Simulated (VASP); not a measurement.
# BiPd (P6_3/mmc) in VASP: single point with PBEsol

Aim: the single point of BiPd with PBEsol.

Everything below comes from runs of VASP 6.6.1. Logs are shortened: lines on timing, memory, paths and dates and some standing lists are left out, and cuts for length are marked.

### 1 The cell of the first run

Symmetry: P6_3/mmc, No. 194, hexagonal system. The conventional cell has a = 4.665 Å, b = 4.665 Å, c = 9.007 Å, α = 90.00°, β = 90.00°, γ = 120.00°. Within 3.7 Å of Bi (site symmetry -3m) lie 6 Pd at 2.82 Å and 6 Bi at 3.51 Å. Bi (site symmetry -6m2) has 8 Pd at 3.04 to 3.10 Å and 6 Bi at 3.51 Å within 4.0 Å. Pd (site symmetry 3m) has 4 Pd at 2.82 to 3.18 Å and 7 Bi at 2.82 to 3.10 Å within 3.7 Å.

### 2 Single point, PBEsol

Input file INCAR:

```
PREC = Accurate
ENCUT = 520
EDIFF = 1E-6
ISMEAR = 0
SIGMA = 0.1
LREAL = F
LASPH = T
NELM = 100
ALGO = Normal
ISIF = 2
LWAVE = F
LCHARG = F
GGA = PS
NBANDS = 60
```

Input file KPOINTS:

```
regular mesh
0
Gamma
  12 12 3
```

Input file POSCAR:

```
BiPd
1.0
    4.6646300013      0.0000000000      0.0000000000
   -2.3323150007      4.0396880804      0.0000000000
    0.0000000000      0.0000000000      9.0072376215
Bi Pd
4 4
Direct
    0.0000000000      0.0000000000      0.0000000000
    0.3333333333      0.6666666667      0.2500000000
    0.0000000000      0.0000000000      0.5000000000
    0.6666666667      0.3333333333      0.7500000000
    0.6666666667      0.3333333333      0.0937022326
    0.6666666667      0.3333333333      0.4062977674
    0.3333333333      0.6666666667      0.5937022326
    0.3333333333      0.6666666667      0.9062977674
```

Potentials or basis: VASP PAW PBE potentials, release 64 (Bi_d, Pd).

The run is started by

```bash
cat potpaw_PBE.64/Bi_d/POTCAR potpaw_PBE.64/Pd/POTCAR > POTCAR
mpirun -np 1 vasp_std > vasp.out
```

OUTCAR:

```text
PREC = Accurate
   ENCUT = 520
   EDIFF = 1E-6
   ISMEAR = 0
   LREAL = F
   LASPH = T
   NELM = 100
   ISIF = 2
   GGA = PS

 ion  position               nearest neighbor table
   1  0.000  0.000  0.000-   5 2.82   8 2.82   5 2.82   8 2.82   5 2.82   8 2.82   2 3.51   4 3.51
                             2 3.51   4 3.51   4 3.51   2 3.51
   2  0.333  0.667  0.250-   5 3.04   6 3.04   5 3.04   6 3.04   5 3.04   6 3.04   7 3.10   8 3.10
                             1 3.51   3 3.51   1 3.51   3 3.51   1 3.51   3 3.51
   3  0.000  0.000  0.500-   6 2.82   7 2.82   6 2.82   7 2.82   6 2.82   7 2.82   2 3.51   4 3.51
                             2 3.51   4 3.51   4 3.51   2 3.51
   4  0.667  0.333  0.750-   7 3.04   8 3.04   7 3.04   8 3.04   7 3.04   8 3.04   5 3.10   6 3.10
                             1 3.51   3 3.51   1 3.51   3 3.51   1 3.51   3 3.51
   5  0.667  0.333  0.094-   6 2.82   1 2.82   1 2.82   1 2.82   2 3.04   2 3.04   2 3.04   4 3.10
                             8 3.18   8 3.18   8 3.18
   6  0.667  0.333  0.406-   5 2.82   3 2.82   3 2.82   3 2.82   2 3.04   2 3.04   2 3.04   4 3.10
                             7 3.18   7 3.18   7 3.18
   7  0.333  0.667  0.594-   8 2.82   3 2.82   3 2.82   3 2.82   4 3.04   4 3.04   4 3.04   2 3.10
                             6 3.18   6 3.18   6 3.18
   8  0.333  0.667  0.906-   7 2.82   1 2.82   1 2.82   1 2.82   4 3.04   4 3.04   4 3.04   2 3.10
                             5 3.18   5 3.18   5 3.18

  LATTYP: Found a hexagonal cell.
 ALAT       =     4.6646300013
 C/A-ratio  =     1.9309650753

  Lattice vectors:

 A1 = (   4.6646300013,   0.0000000000,   0.0000000000)
 A2 = (  -2.3323150007,   4.0396880804,   0.0000000000)
 A3 = (   0.0000000000,   0.0000000000,   9.0072376215)

Analysis of symmetry for initial positions (statically):
=====================================================================
 Subroutine PRICEL returns:
 Original cell was already a primitive cell.

 Routine SETGRP: Setting up the symmetry group for a
 hexagonal supercell.

 Subroutine GETGRP returns: Found 24 space group operations
 (whereof 12 operations were pure point group operations)
 out of a pool of 24 trial point group operations.

The static configuration has the point symmetry D_3d.
 The point group associated with its full space group is D_6h.

Analysis of symmetry for dynamics (positions and initial velocities):
=====================================================================
 Subroutine PRICEL returns:
 Original cell was already a primitive cell.

 Routine SETGRP: Setting up the symmetry group for a
 hexagonal supercell.

 Subroutine GETGRP returns: Found 24 space group operations
 (whereof 12 operations were pure point group operations)
 out of a pool of 24 trial point group operations.

The dynamic configuration has the point symmetry D_3d.
 The point group associated with its full space group is D_6h.

 Subroutine INISYM returns: Found 24 space group operations
 (whereof 12 operations are pure point group operations),
 and found     1 'primitive' translations

----------------------------------------------------------------------------------------

                                     Primitive cell

  volume of cell :     169.7292

  direct lattice vectors                    reciprocal lattice vectors
     4.664630001  0.000000000  0.000000000     0.214379275  0.123771932  0.000000000
    -2.332315001  4.039688080  0.000000000     0.000000000  0.247543865  0.000000000
     0.000000000  0.000000000  9.007237621     0.000000000  0.000000000  0.111021830

  length of vectors
     4.664630001  4.664630001  9.007237621     0.247543865  0.247543865  0.111021830

  position of ions in fractional coordinates (direct lattice)
     0.000000000  0.000000000  0.000000000
     0.333333333  0.666666667  0.250000000
     0.000000000  0.000000000  0.500000000
     0.666666667  0.333333333  0.750000000
     0.666666667  0.333333333  0.093702233
     0.666666667  0.333333333  0.406297767
     0.333333333  0.666666667  0.593702233
     0.333333333  0.666666667  0.906297767

  ion indices of the primitive-cell ions
   primitive index   ion index
                 1           1
                 2           2
                 3           3
                 4           4
                 5           5
                 6           6
                 7           7
                 8           8

----------------------------------------------------------------------------------------

 KPOINTS: regular mesh

Automatic generation of k-mesh.
 Grid dimensions read from file:
 generate k-points for:   12   12    3

 Generating k-lattice:

  Cartesian coordinates                     Fractional coordinates (reciprocal lattice)
     0.017864940  0.010314328  0.000000000     0.083333333 -0.000000000  0.000000000
     0.000000000  0.020628655  0.000000000     0.000000000  0.083333333  0.000000000
     0.000000000  0.000000000  0.037007277     0.000000000  0.000000000  0.333333333

  Length of vectors
     0.020628655  0.020628655  0.037007277

  Shift w.r.t. Gamma in fractional coordinates (k-lattice)
     0.000000000  0.000000000  0.000000000

 Subroutine IBZKPT returns following result:
 ===========================================

 Found     38 irreducible k-points:

 Following reciprocal coordinates:
            Coordinates               Weight
  0.000000  0.000000  0.000000      1.000000
  0.083333  0.000000  0.000000      6.000000
  0.166667  0.000000  0.000000      6.000000
  0.250000  0.000000  0.000000      6.000000
  0.333333  0.000000  0.000000      6.000000
  0.416667  0.000000  0.000000      6.000000
[... 16 lines left out ...]
  0.250000  0.000000  0.333333     12.000000
  0.333333  0.000000  0.333333     12.000000
 [... further k-points ...]
   k-points           NKPTS =     38   k-points in BZ     NKDIM =     38   number of bands    NBANDS=     60
   number of dos      NEDOS =    301   number of ions     NIONS =      8
   total plane-waves  NPLWV =  90720
   dimension x,y,z NGX =    36 NGY =   36 NGZ =   70
   dimension x,y,z NGXF=    72 NGYF=   72 NGZF=  140
   ions per type =               4   4
   NGX,Y,Z   is equivalent  to a cutoff of  12.83, 12.83, 12.92 a.u.
   NGXF,Y,Z  is equivalent  to a cutoff of  25.66, 25.66, 25.84 a.u.
 SYSTEM =  unknown system
   PREC   = accura    normal or accurate (medium, high low for compatibility)
   ISTART =      0    job   : 0-new  1-cont  2-samecut
   ICHARG =      2    charge: 1-file 2-atom 10-const
   ISPIN  =      1    spin polarized calculation?
   LNONCOLLINEAR =      F non collinear calculations
   LSORBIT =      F    spin-orbit coupling
   LASPH  =      T    aspherical Exc in radial PAW
   ENCUT  =  520.0 eV  38.22 Ry    6.18 a.u.   8.67  8.67 16.75*2*pi/ulx,y,z
   NELM   =    100;   NELMIN=  2; NELMDL= -5     # of ELM steps
   EDIFF  = 0.1E-05   stopping-criterion for ELM
   LREAL  =      F    real-space projection
   EDIFFG = 0.1E-04   stopping-criterion for IOM
   NSW    =      0    number of steps for IOM
   IBRION =     -1    ionic relax: 0-MD 1-quasi-New 2-CG
   NFREE  =      0    steps in history (QN), initial steepest desc. (CG)
   ISIF   =      2    stress and relaxation
   ISYM   =      2    0-nonsym 1-usesym 2-fastsym
   POTIM  = 0.5000    time-step for ionic-motion
   TEBEG  =    0.0;   TEEND  =   0.0 temperature during run
   PSTRESS=    0.0 pullay stress
   NELECT =     100.0000    total number of electrons
   NUPDOWN=      -1.0000    fix difference up-down
   EMIN   =  10.00;   EMAX   =-10.00  energy-range for DOS
   EFERMI =   0.00;   METHOD = LEGACY
   ISMEAR =     0;   SIGMA  =   0.10  broadening in eV -4-tet -1-fermi 0-gaus
   EFERMI_NEDOS =   21; number of points for ismear=-14 and -15
   IALGO  =     38    algorithm
   IMIX   =      4    mixing-type and parameters
     AMIX     =   0.40;   BMIX     =  1.00
     AMIX_MAG =   1.60;   BMIX_MAG =  1.00
  volume/ion in A,a.u.               =      21.22       143.17
  Fermi-wavevector in a.u.,A,eV,Ry     =   1.372427  2.593511 25.627337  1.883556
  Thomas-Fermi vector in A             =   2.498035
   LORBIT       =      0    0 simple, 1 ext, 2 COOP (PROOUT), +10 PAW based schemes
   GGA     = PS    functional components
   LHFCALC =     F    Hartree Fock is set to
   AEXX    =    0.0000 exact exchange contribution
   IVDW    =     0    specifies the selected vdW correction
   LEPSILON=     F    determine dielectric tensor
   LRPA    =     F    only Hartree local field effects (RPA)
 non-spin polarized calculation
 Gauss-broadening in eV      SIGMA  =   0.10
  energy-cutoff  :      520.00
  volume of cell :      169.73
 maximum number of plane-waves:      4587
 NGX is ok and might be reduce to    36
   NGX = 17   NGY = 17   NGZ = 33

 number of electron     100.0000000 magnetization

 number of electron      99.9999998 magnetization

 Free energy of the ion-electron system (eV)
  ---------------------------------------------------
  ext. energy  EPLUGINS =         0.00000000
  ---------------------------------------------------
  free energy    TOTEN  =       -43.06983637 eV

  energy without entropy =      -43.05176206  energy(sigma->0) =      -43.06079921

 E-fermi :   9.5824     XC(G=0): -11.8023

 val. band max:        9.5766141098   @ k =   0.4167   0.0000   0.0000
 cond. band min:       9.5861358711   @ k =   0.2500   0.2500   0.3333
 fundamental gap:      0.0095217613
 Fermi energy:         9.5824368320

 k-point     1 :       0.0000    0.0000    0.0000
  band No.  band energies     occupation
      1     -13.4809      2.00000
      2     -13.4809      2.00000
      3     -13.4681      2.00000
      4     -13.4621      2.00000
      5     -13.4621      2.00000
      6     -13.4375      2.00000
[... 52 lines left out ...]
     59      13.4939      0.00000
     60      13.5562      0.00000

 k-point     2 :       0.0833    0.0000    0.0000
  band No.  band energies     occupation
      1     -13.4809      2.00000
      2     -13.4784      2.00000
      3     -13.4673      2.00000
      4     -13.4609      2.00000
      5     -13.4608      2.00000
      6     -13.4373      2.00000
[... 1383 lines left out ...]
      4     -13.4498      2.00000
      5     -13.4485      2.00000
      6     -13.4401      2.00000
[... 52 lines left out ...]
     59      14.8533      0.00000
     60      15.5432      0.00000

 [... further k-points ...]

------------------------ aborting loop because EDIFF is reached ----------------------------------------

  FORCE on cell =-STRESS in cart. coord.  units (eV):
  Direction    XX          YY          ZZ          XY          YZ          ZX
  --------------------------------------------------------------------------------------
  -------------------------------------------------------------------------------------
  Total        0.0117424      0.0117424     -0.0326277     -0.0000000      0.0000000     -0.0000000
  in kB        0.1108437      0.1108437     -0.3079926     -0.0000000      0.0000000     -0.0000000
  external PRESSURE =      -0.0287684 kB  Pullay stress =       0.0000000 kB

 VOLUME and BASIS-vectors are now :
 -----------------------------------------------------------------------------
  energy-cutoff  :      520.00
  volume of cell :      169.73
      direct lattice vectors                 reciprocal lattice vectors
     4.664630001  0.000000000  0.000000000     0.214379275  0.123771932  0.000000000
    -2.332315001  4.039688080  0.000000000     0.000000000  0.247543865  0.000000000
     0.000000000  0.000000000  9.007237621     0.000000000  0.000000000  0.111021830

 POSITION                                       TOTAL-FORCE (eV/Angst)
 -----------------------------------------------------------------------------------
      0.00000      0.00000      0.00000         0.000000      0.000000      0.000000
     -0.00000      2.69313      2.25181         0.000000     -0.000000      0.000000
      0.00000      0.00000      4.50362         0.000000      0.000000      0.000000
      2.33232      1.34656      6.75543        -0.000000      0.000000     -0.000000
      2.33232      1.34656      0.84400        -0.000000      0.000000      0.004245
      2.33232      1.34656      3.65962         0.000000      0.000000     -0.004245
     -0.00000      2.69313      5.34762         0.000000     -0.000000      0.004245
     -0.00000      2.69313      8.16324         0.000000     -0.000000     -0.004245
 -----------------------------------------------------------------------------------
    total drift:                                0.000000      0.000000     -0.000000

  FREE ENERGIE OF THE ION-ELECTRON SYSTEM (eV)
  ---------------------------------------------------
  free  energy   TOTEN  =       -43.0698363704 eV

  energy  without entropy=      -43.0517620589  energy(sigma->0) =      -43.06079921
```

Run time: 9.8 min. Hardware: 1 thread of AMD EPYC 7R43 (Zen 3), shared host; peak memory 0.43 GiB.

Results:

```
Free energy            : -43.0698 eV
Pressure               : 0.0 GPa
Largest force          : 0.004 eV/Å
Band gap on the k mesh : zero (bands 50 and 51 overlap by 1.46 eV)
```

Forces in eV/Å, atoms in the order of the input:
```
Bi   0.000  0.000  0.000
Bi   0.000  0.000  0.000
Bi   0.000  0.000  0.000
Bi   0.000  0.000  0.000
Pd   0.000  0.000  0.004
Pd   0.000  0.000 -0.004
Pd   0.000  0.000  0.004
Pd   0.000  0.000 -0.004
```

Caveat: the PAW data sets were made with another functional, which shifts forces and pressure a little; spin-orbit coupling is left out, which moves the levels of the heavy elements.
